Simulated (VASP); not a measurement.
# CdGeS2 (CuAu-ordered zincblende type (invented)) (P-4m2) in VASP: further runs

Runs on CdGeS2 (CuAu-ordered zincblende type (invented)). Level: PBEsol. Tasks: single point.

Everything below comes from runs of VASP 6.6.1. Logs are shortened: lines on timing, memory, paths and dates and some standing lists are left out, and cuts for length are marked.

## (1) The cell of the first run

Symmetry: P-4m2, No. 115, tetragonal system. Conventional cell: a = 4.213 Å, b = 4.213 Å, c = 5.852 Å, α = 90.00°, β = 90.00°, γ = 90.00°. Cd (site symmetry -4m2) has 4 S at 2.54 Å within 3.3 Å. Within 3.4 Å of Ge (site symmetry -4m2) lie 4 S at 2.59 Å. S (site symmetry 2mm) has 2 Cd at 2.54 Å and 2 Ge at 2.59 Å within 3.3 Å.

## (2) Single point, PBEsol

Contents of INCAR:

```
SYSTEM = CdGeS2
PREC = Accurate
ENCUT = 520
EDIFF = 1E-6
ISMEAR = 0
SIGMA = 0.01
LREAL = .False.
LASPH = .True.
NELM = 100
ALGO = Normal
ISIF = 2
LWAVE = .False.
LCHARG = .False.
GGA = PS
NBANDS = 27
```

Contents of KPOINTS:

```
Automatic mesh
0
Gamma
  8 8 6
  0 0 0
```

Contents of POSCAR:

```
CdGeS2
1.0
    4.2126765512      0.0000000000      0.0000000000
    0.0000000000      4.2126765512      0.0000000000
    0.0000000000      0.0000000000      5.8524602275
Cd Ge S
1 1 2
Direct
    0.0000000000      0.0000000000      0.0000000000
    0.5000000000      0.5000000000      0.5000000000
    0.0000000000      0.5000000000      0.2414390159
    0.5000000000      0.0000000000      0.7585609841
```

Potentials or basis: VASP PAW PBE potentials, release 64 (Cd, Ge_d, S).

Started as:

```console
$ cat potpaw_PBE.64/Cd/POTCAR potpaw_PBE.64/Ge_d/POTCAR potpaw_PBE.64/S/POTCAR > POTCAR
$ mpirun -np 1 vasp_std > vasp.out
```

OUTCAR:

```text
SYSTEM = CdGeS2
   PREC = Accurate
   ENCUT = 520
   EDIFF = 1E-6
   ISMEAR = 0
   LREAL = .False.
   LASPH = .True.
   NELM = 100
   ISIF = 2
   GGA = PS

 ion  position               nearest neighbor table
   1  0.000  0.000  0.000-   3 2.54   4 2.54   3 2.54   4 2.54
   2  0.500  0.500  0.500-   3 2.59   4 2.59   4 2.59   3 2.59
   3  0.000  0.500  0.241-   1 2.54   1 2.54   2 2.59   2 2.59
   4  0.500  0.000  0.759-   1 2.54   1 2.54   2 2.59   2 2.59

  LATTYP: Found a simple tetragonal cell.
 ALAT       =     4.2126765512
 C/A-ratio  =     1.3892498407

  Lattice vectors:

 A1 = (   4.2126765512,   0.0000000000,   0.0000000000)
 A2 = (   0.0000000000,   4.2126765512,   0.0000000000)
 A3 = (   0.0000000000,   0.0000000000,   5.8524602275)

Analysis of symmetry for initial positions (statically):
=====================================================================
 Subroutine PRICEL returns:
 Original cell was already a primitive cell.

 Routine SETGRP: Setting up the symmetry group for a
 simple tetragonal supercell.

 Subroutine GETGRP returns: Found  8 space group operations
 (whereof  8 operations were pure point group operations)
 out of a pool of 16 trial point group operations.

The static configuration has the point symmetry D_2d.

Analysis of symmetry for dynamics (positions and initial velocities):
=====================================================================
 Subroutine PRICEL returns:
 Original cell was already a primitive cell.

 Routine SETGRP: Setting up the symmetry group for a
 simple tetragonal supercell.

 Subroutine GETGRP returns: Found  8 space group operations
 (whereof  8 operations were pure point group operations)
 out of a pool of 16 trial point group operations.

The dynamic configuration has the point symmetry D_2d.

 Subroutine INISYM returns: Found  8 space group operations
 (whereof  8 operations are pure point group operations),
 and found     1 'primitive' translations

----------------------------------------------------------------------------------------

                                     Primitive cell

  volume of cell :     103.8615

  direct lattice vectors                    reciprocal lattice vectors
     4.212676551  0.000000000  0.000000000     0.237378775  0.000000000  0.000000000
     0.000000000  4.212676551  0.000000000     0.000000000  0.237378775  0.000000000
     0.000000000  0.000000000  5.852460227     0.000000000  0.000000000  0.170868312

  length of vectors
     4.212676551  4.212676551  5.852460227     0.237378775  0.237378775  0.170868312

  position of ions in fractional coordinates (direct lattice)
     0.000000000  0.000000000  0.000000000
     0.500000000  0.500000000  0.500000000
     0.000000000  0.500000000  0.241439016
     0.500000000  0.000000000  0.758560984

  ion indices of the primitive-cell ions
   primitive index   ion index
                 1           1
                 2           2
                 3           3
                 4           4

----------------------------------------------------------------------------------------

 KPOINTS: Automatic mesh

Automatic generation of k-mesh.
 Grid dimensions read from file:
 generate k-points for:    8    8    6

 Generating k-lattice:

  Cartesian coordinates                     Fractional coordinates (reciprocal lattice)
     0.029672347  0.000000000  0.000000000     0.125000000  0.000000000  0.000000000
     0.000000000  0.029672347  0.000000000     0.000000000  0.125000000  0.000000000
     0.000000000  0.000000000  0.028478052     0.000000000  0.000000000  0.166666667

  Length of vectors
     0.029672347  0.029672347  0.028478052

  Shift w.r.t. Gamma in fractional coordinates (k-lattice)
     0.000000000  0.000000000  0.000000000

 Subroutine IBZKPT returns following result:
 ===========================================

 Found     60 irreducible k-points:

 Following reciprocal coordinates:
            Coordinates               Weight
  0.000000  0.000000  0.000000      1.000000
  0.125000  0.000000  0.000000      4.000000
  0.250000  0.000000  0.000000      4.000000
  0.375000  0.000000  0.000000      4.000000
  0.500000  0.000000  0.000000      2.000000
  0.125000  0.125000  0.000000      4.000000
[... 16 lines left out ...]
  0.375000  0.125000  0.166667     16.000000
  0.500000  0.125000  0.166667      8.000000
 [... further k-points ...]
   k-points           NKPTS =     60   k-points in BZ     NKDIM =     60   number of bands    NBANDS=     27
   number of dos      NEDOS =    301   number of ions     NIONS =      4
   total plane-waves  NPLWV =  49152
   dimension x,y,z NGX =    32 NGY =   32 NGZ =   48
   dimension x,y,z NGXF=    64 NGYF=   64 NGZF=   96
   ions per type =               1   1   2
   NGX,Y,Z   is equivalent  to a cutoff of  12.63, 12.63, 13.63 a.u.
   NGXF,Y,Z  is equivalent  to a cutoff of  25.26, 25.26, 27.27 a.u.
 SYSTEM =  CdGeS2
   PREC   = accura    normal or accurate (medium, high low for compatibility)
   ISTART =      0    job   : 0-new  1-cont  2-samecut
   ICHARG =      2    charge: 1-file 2-atom 10-const
   ISPIN  =      1    spin polarized calculation?
   LNONCOLLINEAR =      F non collinear calculations
   LSORBIT =      F    spin-orbit coupling
   LASPH  =      T    aspherical Exc in radial PAW
   ENCUT  =  520.0 eV  38.22 Ry    6.18 a.u.   7.83  7.83 10.88*2*pi/ulx,y,z
   NELM   =    100;   NELMIN=  2; NELMDL= -5     # of ELM steps
   EDIFF  = 0.1E-05   stopping-criterion for ELM
   LREAL  =      F    real-space projection
   EDIFFG = 0.1E-04   stopping-criterion for IOM
   NSW    =      0    number of steps for IOM
   IBRION =     -1    ionic relax: 0-MD 1-quasi-New 2-CG
   NFREE  =      0    steps in history (QN), initial steepest desc. (CG)
   ISIF   =      2    stress and relaxation
   ISYM   =      2    0-nonsym 1-usesym 2-fastsym
   POTIM  = 0.5000    time-step for ionic-motion
   TEBEG  =    0.0;   TEEND  =   0.0 temperature during run
   PSTRESS=    0.0 pullay stress
   NELECT =      38.0000    total number of electrons
   NUPDOWN=      -1.0000    fix difference up-down
   EMIN   =  10.00;   EMAX   =-10.00  energy-range for DOS
   EFERMI =   0.00;   METHOD = LEGACY
   ISMEAR =     0;   SIGMA  =   0.01  broadening in eV -4-tet -1-fermi 0-gaus
   EFERMI_NEDOS =   21; number of points for ismear=-14 and -15
   IALGO  =     38    algorithm
   IMIX   =      4    mixing-type and parameters
     AMIX     =   0.40;   BMIX     =  1.00
     AMIX_MAG =   1.60;   BMIX_MAG =  1.00
  volume/ion in A,a.u.               =      25.97       175.22
  Fermi-wavevector in a.u.,A,eV,Ry     =   1.170895  2.212670 18.653507  1.370994
  Thomas-Fermi vector in A             =   2.307346
   LORBIT       =      0    0 simple, 1 ext, 2 COOP (PROOUT), +10 PAW based schemes
   GGA     = PS    functional components
   LHFCALC =     F    Hartree Fock is set to
   AEXX    =    0.0000 exact exchange contribution
   IVDW    =     0    specifies the selected vdW correction
   LEPSILON=     F    determine dielectric tensor
   LRPA    =     F    only Hartree local field effects (RPA)
 non-spin polarized calculation
 Gauss-broadening in eV      SIGMA  =   0.01
  energy-cutoff  :      520.00
  volume of cell :      103.86
 maximum number of plane-waves:      2816
 NGX is ok and might be reduce to    32
   NGX = 15   NGY = 15   NGZ = 21

 number of electron      38.0000029 magnetization

 Free energy of the ion-electron system (eV)
  ---------------------------------------------------
  ext. energy  EPLUGINS =         0.00000000
  ---------------------------------------------------
  free energy    TOTEN  =       -15.85581845 eV

  energy without entropy =      -15.85581845  energy(sigma->0) =      -15.85581845

 E-fermi :   3.2044     XC(G=0):  -9.0713

 val. band max:        3.1103333609   @ k =   0.5000   0.5000   0.5000
 cond. band min:       3.2870814136   @ k =   0.0000   0.0000   0.5000
 fundamental gap:      0.1767480527
 Fermi energy:         3.2043902671

 k-point     1 :       0.0000    0.0000    0.0000
  band No.  band energies     occupation
      1     -22.0060      2.00000
      2     -21.9942      2.00000
      3     -21.9936      2.00000
      4     -21.9936      2.00000
      5     -21.9839      2.00000
      6     -10.9546      2.00000
[... 19 lines left out ...]
     26      10.6375      0.00000
     27      10.6376      0.00000

 k-point     2 :       0.1250    0.0000    0.0000
  band No.  band energies     occupation
      1     -22.0055      2.00000
      2     -21.9943      2.00000
      3     -21.9940      2.00000
      4     -21.9936      2.00000
      5     -21.9838      2.00000
      6     -10.8956      2.00000
[... 19 lines left out ...]
     26       9.9853      0.00000
     27      10.2791      0.00000

 k-point     3 :       0.2500    0.0000    0.0000
  band No.  band energies     occupation
      1     -22.0043      2.00000
      2     -21.9948      2.00000
      3     -21.9946      2.00000
      4     -21.9936      2.00000
      5     -21.9834      2.00000
      6     -10.7348      2.00000
[... 19 lines left out ...]
     26       9.3564      0.00000
     27       9.6798      0.00000

 k-point     4 :       0.3750    0.0000    0.0000
  band No.  band energies     occupation
      1     -22.0031      2.00000
      2     -21.9957      2.00000
      3     -21.9949      2.00000
      4     -21.9935      2.00000
      5     -21.9831      2.00000
      6     -10.5237      2.00000
[... 19 lines left out ...]
     26       9.2127      0.00000
     27       9.7812      0.00000
[... 516 lines left out ...]
      4     -21.9939      2.00000
      5     -21.9833      2.00000
      6     -10.6460      2.00000
[... 19 lines left out ...]
     26       9.3466      0.00000
     27       9.8007      0.00000

 k-point    23 :       0.3750    0.1250    0.1667
  band No.  band energies     occupation
      1     -22.0026      2.00000
      2     -21.9957      2.00000
      3     -21.9950      2.00000
      4     -21.9939      2.00000
      5     -21.9830      2.00000
      6     -10.4545      2.00000
[... 19 lines left out ...]
     26       9.0042      0.00000
     27       9.6840      0.00000

 k-point    24 :       0.5000    0.1250    0.1667
  band No.  band energies     occupation
      1     -22.0021      2.00000
      2     -21.9961      2.00000
      3     -21.9951      2.00000
      4     -21.9938      2.00000
      5     -21.9828      2.00000
      6     -10.3377      2.00000
[... 19 lines left out ...]
     26       8.7106      0.00000
     27      10.1946      0.00000

 [... further k-points ...]

------------------------ aborting loop because EDIFF is reached ----------------------------------------

  FORCE on cell =-STRESS in cart. coord.  units (eV):
  Direction    XX          YY          ZZ          XY          YZ          ZX
  --------------------------------------------------------------------------------------
  -------------------------------------------------------------------------------------
  Total        0.1170215      0.1170215      0.1109193      0.0000000      0.0000000      0.0000000
  in kB        1.8051845      1.8051845      1.7110514      0.0000000      0.0000000      0.0000000
  external PRESSURE =       1.7738068 kB  Pullay stress =       0.0000000 kB

 VOLUME and BASIS-vectors are now :
 -----------------------------------------------------------------------------
  energy-cutoff  :      520.00
  volume of cell :      103.86
      direct lattice vectors                 reciprocal lattice vectors
     4.212676551  0.000000000  0.000000000     0.237378775  0.000000000  0.000000000
     0.000000000  4.212676551  0.000000000     0.000000000  0.237378775  0.000000000
     0.000000000  0.000000000  5.852460227     0.000000000  0.000000000  0.170868312

 POSITION                                       TOTAL-FORCE (eV/Angst)
 -----------------------------------------------------------------------------------
      0.00000      0.00000      0.00000        -0.000000      0.000000      0.000000
      2.10634      2.10634      2.92623         0.000000     -0.000000      0.000000
      0.00000      2.10634      1.41301        -0.000000      0.000000      0.032987
      2.10634      0.00000      4.43945        -0.000000      0.000000     -0.032987
 -----------------------------------------------------------------------------------
    total drift:                                0.000000      0.000000     -0.000000

  FREE ENERGIE OF THE ION-ELECTRON SYSTEM (eV)
  ---------------------------------------------------
  free  energy   TOTEN  =       -15.8558184457 eV

  energy  without entropy=      -15.8558184457  energy(sigma->0) =      -15.85581845
```

Wall time 2 min (1 thread of Intel Xeon Platinum 8259CL at 2.50GHz (Skylake/Cascade Lake), shared host); peak memory 0.32 GiB.

What came out:

```
Free energy            : -15.8558 eV
Pressure               : 0.2 GPa
Largest force          : 0.033 eV/Å
Band gap on the k mesh : 0.18 eV, indirect (least direct gap 1.03 eV)
```

Forces on the atoms (eV/Å):
```
Cd   0.000  0.000  0.000
Ge   0.000  0.000  0.000
S    0.000  0.000  0.033
S    0.000  0.000 -0.033
```

Caveat: the PAW data sets were made with another functional, which shifts forces and pressure a little. A k mesh can miss the band edges.

(Part 1 of 2 ends here.)
